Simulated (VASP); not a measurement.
Input:

```yaml
crystal:
  lattice:
    - [0.00000, 3.00500, 3.00500]
    - [3.00500, 0.00000, 3.00500]
    - [3.00500, 3.00500, 0.00000]
  atoms:
    - { symbol: Cs, position: [0.00000, 0.00000, 0.00000] }
    - { symbol: F, position: [0.50000, 0.50000, 0.50000] }
```

Method: G0W0 on PBE orbitals, VASP's PBE PAW potentials (set 64) (plane waves; VASP 6.6.1). Numerical set-up: PREC = Normal, 500 eV cut-off, 4×4×4 Γ-centred mesh, Gaussian smearing of 0.010 eV, potentials Cs_sv_GW F_GW_new.

The mesh is coarse and the basis finite, so the quasiparticle values are not converged.

NBANDS = 160, ENCUTGW = 200 eV, NOMEGA = 64. The PBE levels (eV) that the step starts from are:

```
state                           KS energy  filling
------------------------------  ---------  -------
k1 (0.00, 0.00, 0.00), band 5       -4.81        2
k1 (0.00, 0.00, 0.00), band 6       -0.25        2
k1 (0.00, 0.00, 0.00), band 7       -0.25        2
k1 (0.00, 0.00, 0.00), band 8       -0.25        2
k1 (0.00, 0.00, 0.00), band 9        5.58        0
k1 (0.00, 0.00, 0.00), band 10       8.26        0
k1 (0.00, 0.00, 0.00), band 11       8.26        0
k1 (0.00, 0.00, 0.00), band 12       8.26        0
k5 (0.50, 0.25, 0.00), band 5       -5.11        2
k5 (0.50, 0.25, 0.00), band 6       -0.39        2
k5 (0.50, 0.25, 0.00), band 7       -0.35        2
k5 (0.50, 0.25, 0.00), band 8       -0.24        2
k5 (0.50, 0.25, 0.00), band 9        6.87        0
k5 (0.50, 0.25, 0.00), band 10       8.65        0
k5 (0.50, 0.25, 0.00), band 11       9.19        0
k5 (0.50, 0.25, 0.00), band 12      10.49        0
k7 (0.50, 0.50, 0.00), band 5       -5.32        2
k7 (0.50, 0.50, 0.00), band 6       -0.07        2
k7 (0.50, 0.50, 0.00), band 7       -0.07        2
k7 (0.50, 0.50, 0.00), band 8        0.11        2
k7 (0.50, 0.50, 0.00), band 9        5.90        0
k7 (0.50, 0.50, 0.00), band 10       7.81        0
k7 (0.50, 0.50, 0.00), band 11      10.88        0
k7 (0.50, 0.50, 0.00), band 12      12.02        0
```

**Question.** Give the quasiparticle energies and renormalisation factors Z.

**Answer.** 
```tsv
state	QP energy (eV)	Z
k1 (0.00, 0.00, 0.00), band 5	-7.13	0.83
k1 (0.00, 0.00, 0.00), band 6	-2.14	0.75
k1 (0.00, 0.00, 0.00), band 7	-2.14	0.75
k1 (0.00, 0.00, 0.00), band 8	-2.14	0.75
k1 (0.00, 0.00, 0.00), band 9	6.42	0.87
k1 (0.00, 0.00, 0.00), band 10	9.55	0.86
k1 (0.00, 0.00, 0.00), band 11	9.55	0.86
k1 (0.00, 0.00, 0.00), band 12	9.55	0.86
k5 (0.50, 0.25, 0.00), band 5	-7.47	0.82
k5 (0.50, 0.25, 0.00), band 6	-2.31	0.75
k5 (0.50, 0.25, 0.00), band 7	-2.26	0.75
k5 (0.50, 0.25, 0.00), band 8	-2.13	0.76
k5 (0.50, 0.25, 0.00), band 9	7.90	0.86
k5 (0.50, 0.25, 0.00), band 10	9.79	0.86
k5 (0.50, 0.25, 0.00), band 11	10.65	0.85
k5 (0.50, 0.25, 0.00), band 12	12.13	0.85
k7 (0.50, 0.50, 0.00), band 5	-7.69	0.82
k7 (0.50, 0.50, 0.00), band 6	-1.94	0.76
k7 (0.50, 0.50, 0.00), band 7	-1.94	0.76
k7 (0.50, 0.50, 0.00), band 8	-1.72	0.76
k7 (0.50, 0.50, 0.00), band 9	6.81	0.87
k7 (0.50, 0.50, 0.00), band 10	9.10	0.87
k7 (0.50, 0.50, 0.00), band 11	11.87	0.84
k7 (0.50, 0.50, 0.00), band 12	13.88	0.85
```
On the mesh the gap opens from 5.47 to 8.14 eV.

The compound is CsF in the rock salt structure. The cell was not relaxed at this level. The k-mesh is coarse (spacing up to 0.45 per Å, 2π included), so the numbers may not be converged in it.
